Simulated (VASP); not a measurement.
# GeF2 (R-3m) in VASP: a series of runs, part 2 of 2

VASP 6.6.1.

**4. Single point, PBE**

The input, INCAR:

```
PREC = Accurate ; ENCUT = 600
EDIFF = 1E-6 ; ISMEAR = 0
SIGMA = 0.01 ; LREAL = False
LASPH = True ; NELM = 120
ALGO = Normal ; ISIF = 2
LWAVE = False ; LCHARG = False
GGA = PE ; NBANDS = 21
GGA_COMPAT = False
```

The input, KPOINTS:

```
Automatic mesh
0
Gamma
  6 6 6
```

The input, POSCAR:

```
GeF2
1.0
    1.9587734458      1.1308983762      3.1998077489
   -1.9587734458      1.1308983762      3.1998077489
    0.0000000000     -2.2617967524      3.1998077489
Ge F
1 2
Direct
    0.5000000000      0.5000000000      0.5000000000
    0.2499998583      0.2499998583      0.2499998583
    0.7500001417      0.7500001417      0.7500001417
```

Potentials or basis: VASP PAW PBE potentials, release 64 (Ge_d, F).

On the command line:

```bash
> cat potpaw_PBE.64/Ge_d/POTCAR potpaw_PBE.64/F/POTCAR > POTCAR
> mpirun -np 1 vasp_std > vasp.out
```

OUTCAR:

```text
PREC = Accurate
   ENCUT = 600
   EDIFF = 1E-6
   ISMEAR = 0
   LREAL = False
   LASPH = True
   NELM = 120
   ISIF = 2
   GGA = PE

 ion  position               nearest neighbor table
   1  0.500  0.500  0.500-   2 2.40   3 2.40   2 2.40   2 2.40   3 2.40   3 2.40   3 2.40   2 2.40

   2  0.250  0.250  0.250-   1 2.40   1 2.40   1 2.40   1 2.40
   3  0.750  0.750  0.750-   1 2.40   1 2.40   1 2.40   1 2.40

  LATTYP: Found a trigonal (rhomboedric) cell.
 ALAT       =     3.9184811061
 COS(alpha) =     0.5002383840

  Lattice vectors:

 A1 = (   1.9587734458,   1.1308983762,   3.1998077489)
 A2 = (  -1.9587734458,   1.1308983762,   3.1998077489)
 A3 = (   0.0000000000,  -2.2617967524,   3.1998077489)

Analysis of symmetry for initial positions (statically):
=====================================================================
 Subroutine PRICEL returns:
 Original cell was already a primitive cell.

 Routine SETGRP: Setting up the symmetry group for a
 trigonal (rhombohedral) supercell.

 Subroutine GETGRP returns: Found 12 space group operations
 (whereof 12 operations were pure point group operations)
 out of a pool of 12 trial point group operations.

The static configuration has the point symmetry D_3d.

Analysis of symmetry for dynamics (positions and initial velocities):
=====================================================================
 Subroutine PRICEL returns:
 Original cell was already a primitive cell.

 Routine SETGRP: Setting up the symmetry group for a
 trigonal (rhombohedral) supercell.

 Subroutine GETGRP returns: Found 12 space group operations
 (whereof 12 operations were pure point group operations)
 out of a pool of 12 trial point group operations.

The dynamic configuration has the point symmetry D_3d.

 Subroutine INISYM returns: Found 12 space group operations
 (whereof 12 operations are pure point group operations),
 and found     1 'primitive' translations

----------------------------------------------------------------------------------------

                                     Primitive cell

  volume of cell :      42.5288

  direct lattice vectors                    reciprocal lattice vectors
     1.958773446  1.130898376  3.199807749     0.255261782  0.147375458  0.104172925
    -1.958773446  1.130898376  3.199807749    -0.255261782  0.147375458  0.104172925
     0.000000000 -2.261796752  3.199807749     0.000000000 -0.294750917  0.104172925

  length of vectors
     3.918481106  3.918481106  3.918481106     0.312618140  0.312618140  0.312618140

  position of ions in fractional coordinates (direct lattice)
     0.500000000  0.500000000  0.500000000
     0.249999858  0.249999858  0.249999858
     0.750000142  0.750000142  0.750000142

  ion indices of the primitive-cell ions
   primitive index   ion index
                 1           1
                 2           2
                 3           3

----------------------------------------------------------------------------------------

 KPOINTS: Automatic mesh

Automatic generation of k-mesh.
 Grid dimensions read from file:
 generate k-points for:    6    6    6

 Generating k-lattice:

  Cartesian coordinates                     Fractional coordinates (reciprocal lattice)
     0.042543630  0.024562576  0.017362154     0.166666667 -0.000000000  0.000000000
    -0.042543630  0.024562576  0.017362154    -0.000000000  0.166666667  0.000000000
     0.000000000 -0.049125153  0.017362154     0.000000000  0.000000000  0.166666667

  Length of vectors
     0.052103023  0.052103023  0.052103023

  Shift w.r.t. Gamma in fractional coordinates (k-lattice)
     0.000000000  0.000000000  0.000000000

 Subroutine IBZKPT returns following result:
 ===========================================

 Found     32 irreducible k-points:

 Following reciprocal coordinates:
            Coordinates               Weight
  0.000000  0.000000  0.000000      1.000000
  0.166667 -0.000000  0.000000      6.000000
  0.333333  0.000000  0.000000      6.000000
  0.500000 -0.000000  0.000000      3.000000
  0.166667  0.166667  0.000000      6.000000
  0.333333  0.166667  0.000000     12.000000
[... 16 lines left out ...]
  0.500000  0.500000  0.166667      6.000000
 -0.333333  0.500000  0.166667     12.000000
 [... further k-points ...]
   k-points           NKPTS =     32   k-points in BZ     NKDIM =     32   number of bands    NBANDS=     21
   number of dos      NEDOS =    301   number of ions     NIONS =      3
   total plane-waves  NPLWV =  32768
   dimension x,y,z NGX =    32 NGY =   32 NGZ =   32
   dimension x,y,z NGXF=    64 NGYF=   64 NGZF=   64
   ions per type =               1   2
   NGX,Y,Z   is equivalent  to a cutoff of  13.58, 13.58, 13.58 a.u.
   NGXF,Y,Z  is equivalent  to a cutoff of  27.15, 27.15, 27.15 a.u.
 SYSTEM =  unknown system
   PREC   = accura    normal or accurate (medium, high low for compatibility)
   ISTART =      0    job   : 0-new  1-cont  2-samecut
   ICHARG =      2    charge: 1-file 2-atom 10-const
   ISPIN  =      1    spin polarized calculation?
   LNONCOLLINEAR =      F non collinear calculations
   LSORBIT =      F    spin-orbit coupling
   LASPH  =      T    aspherical Exc in radial PAW
   ENCUT  =  600.0 eV  44.10 Ry    6.64 a.u.   7.83  7.83  7.83*2*pi/ulx,y,z
   NELM   =    120;   NELMIN=  2; NELMDL= -5     # of ELM steps
   EDIFF  = 0.1E-05   stopping-criterion for ELM
   LREAL  =      F    real-space projection
   EDIFFG = 0.1E-04   stopping-criterion for IOM
   NSW    =      0    number of steps for IOM
   IBRION =     -1    ionic relax: 0-MD 1-quasi-New 2-CG
   NFREE  =      0    steps in history (QN), initial steepest desc. (CG)
   ISIF   =      2    stress and relaxation
   ISYM   =      2    0-nonsym 1-usesym 2-fastsym
   POTIM  = 0.5000    time-step for ionic-motion
   TEBEG  =    0.0;   TEEND  =   0.0 temperature during run
   PSTRESS=    0.0 pullay stress
   NELECT =      28.0000    total number of electrons
   NUPDOWN=      -1.0000    fix difference up-down
   EMIN   =  10.00;   EMAX   =-10.00  energy-range for DOS
   EFERMI =   0.00;   METHOD = LEGACY
   ISMEAR =     0;   SIGMA  =   0.01  broadening in eV -4-tet -1-fermi 0-gaus
   EFERMI_NEDOS =   21; number of points for ismear=-14 and -15
   IALGO  =     38    algorithm
   IMIX   =      4    mixing-type and parameters
     AMIX     =   0.40;   BMIX     =  1.00
     AMIX_MAG =   1.60;   BMIX_MAG =  1.00
  volume/ion in A,a.u.               =      14.18        95.67
  Fermi-wavevector in a.u.,A,eV,Ry     =   1.424185  2.691320 27.596753  2.028304
  Thomas-Fermi vector in A             =   2.544703
   LORBIT       =      0    0 simple, 1 ext, 2 COOP (PROOUT), +10 PAW based schemes
   GGA     = PE    functional components
   LHFCALC =     F    Hartree Fock is set to
   AEXX    =    0.0000 exact exchange contribution
   IVDW    =     0    specifies the selected vdW correction
   LEPSILON=     F    determine dielectric tensor
   LRPA    =     F    only Hartree local field effects (RPA)
 non-spin polarized calculation
 Gauss-broadening in eV      SIGMA  =   0.01
  energy-cutoff  :      600.00
  volume of cell :       42.53
 maximum number of plane-waves:      1435
   NGX = 15   NGY = 15   NGZ = 15

 number of electron      28.0000002 magnetization

 Free energy of the ion-electron system (eV)
  ---------------------------------------------------
  ext. energy  EPLUGINS =         0.00000000
  ---------------------------------------------------
  free energy    TOTEN  =       -13.90059877 eV

  energy without entropy =      -13.90059877  energy(sigma->0) =      -13.90059877

 E-fermi :   1.2613     XC(G=0):  -9.7823

 val. band max:        1.1792306381   @ k =   0.5000  -0.0000   0.0000
 cond. band min:       4.9794810669   @ k =   0.5000   0.5000   0.0000
 fundamental gap:      3.8002504287
 Fermi energy:         1.2612939042

 k-point     1 :       0.0000    0.0000    0.0000
  band No.  band energies     occupation
      1     -22.1113      2.00000
      2     -22.1112      2.00000
      3     -22.1112      2.00000
      4     -22.1099      2.00000
      5     -22.1099      2.00000
      6     -20.6968      2.00000
[... 550 lines left out ...]
      5     -22.1016      2.00000
      6     -20.1733      2.00000
[... 13 lines left out ...]
     20      16.8418      0.00000
     21      19.0855      0.00000

 [... further k-points ...]

------------------------ aborting loop because EDIFF is reached ----------------------------------------

  FORCE on cell =-STRESS in cart. coord.  units (eV):
  Direction    XX          YY          ZZ          XY          YZ          ZX
  --------------------------------------------------------------------------------------
  -------------------------------------------------------------------------------------
  Total       -0.0554490     -0.0554490     -0.0584606      0.0000000      0.0000000      0.0000000
  in kB       -2.0889180     -2.0889180     -2.2023723      0.0000000      0.0000000      0.0000000
  external PRESSURE =      -2.1267361 kB  Pullay stress =       0.0000000 kB

 VOLUME and BASIS-vectors are now :
 -----------------------------------------------------------------------------
  energy-cutoff  :      600.00
  volume of cell :       42.53
      direct lattice vectors                 reciprocal lattice vectors
     1.958773446  1.130898376  3.199807749     0.255261782  0.147375458  0.104172925
    -1.958773446  1.130898376  3.199807749    -0.255261782  0.147375458  0.104172925
     0.000000000 -2.261796752  3.199807749     0.000000000 -0.294750917  0.104172925

 POSITION                                       TOTAL-FORCE (eV/Angst)
 -----------------------------------------------------------------------------------
      0.00000      0.00000      4.79971        -0.000000     -0.000000     -0.000000
      0.00000      0.00000      2.39985         0.000000     -0.000000      0.000369
      0.00000      0.00000      7.19957         0.000000      0.000000     -0.000369
 -----------------------------------------------------------------------------------
    total drift:                                0.000000     -0.000000      0.000000

  FREE ENERGIE OF THE ION-ELECTRON SYSTEM (eV)
  ---------------------------------------------------
  free  energy   TOTEN  =       -13.9005987733 eV

  energy  without entropy=      -13.9005987733  energy(sigma->0) =      -13.90059877
```

OSZICAR:

```text
N       E                     dE             d eps       ncg     rms          rms(c)
DAV:   1     0.287568270025E+03    0.28757E+03   -0.15861E+04  1613   0.335E+03
DAV:   2     0.215871169326E+02   -0.26598E+03   -0.24874E+03  1487   0.770E+02
DAV:   3    -0.143165592943E+02   -0.35904E+02   -0.35618E+02  1509   0.160E+02
DAV:   4    -0.155766041938E+02   -0.12600E+01   -0.12595E+01  1524   0.317E+01
DAV:   5    -0.155966404043E+02   -0.20036E-01   -0.20036E-01  1514   0.456E+00    0.761E+00
DAV:   6    -0.139189279102E+02    0.16777E+01   -0.78040E+00  1883   0.280E+01    0.260E+00
DAV:   7    -0.139059495929E+02    0.12978E-01   -0.38393E-01  1449   0.400E+00    0.141E+00
DAV:   8    -0.139016692611E+02    0.42803E-02   -0.83574E-02  1457   0.314E+00    0.407E-01
DAV:   9    -0.138999075653E+02    0.17617E-02   -0.13679E-02  1837   0.105E+00    0.101E-01
DAV:  10    -0.139006064729E+02   -0.69891E-03   -0.11006E-03  1426   0.413E-01    0.390E-02
DAV:  11    -0.139005941239E+02    0.12349E-04   -0.85281E-05  1620   0.112E-01    0.752E-03
DAV:  12    -0.139005986636E+02   -0.45398E-05   -0.10803E-05  1422   0.355E-02    0.215E-03
DAV:  13    -0.139005987733E+02   -0.10970E-06   -0.42773E-07  1122   0.155E-02
   1 F= -.13900599E+02 E0= -.13900599E+02  d E =-.475776E-33
```

Run time: 25 s. Hardware: 1 thread of Intel Xeon 8481C, shared host; peak memory 0.19 GiB.

Results:

- Free energy: -13.9006 eV
- Pressure: -0.2 GPa
- Band gap on the k mesh: 3.80 eV (least direct gap 4.12 eV)

**5. Overview**

```tsv
task	level	cell	smearing	gap on the mesh (eV)	pressure (GPa)
relaxation of cell and atoms	PBE	relaxed from a = 3.947 Å, angles 59.0°, 3 atoms, atomic positions A	gaussian 0.02 eV	3.79	0.0
single point	PBE+D3(BJ)	a = 3.880 Å, angles 60.0°, 3 atoms, atomic positions B	gaussian 0.02 eV	3.80	5.5
single point	PBE	a = 3.918 Å, angles 60.0°, 3 atoms, atomic positions B	gaussian 0.01 eV	3.80	-0.2
```

Alike in all rows: potentials or basis VASP PAW PBE potentials, release 64 (Ge_d, F); no spin polarisation; k mesh 6 × 6 × 6; cutoff (eV) 600.

Caveats: three body term missing (at least some runs); the cell stands under pressure (at least some runs).

Total energies depend on the potentials used, so only differences within one code and one set of settings carry meaning.
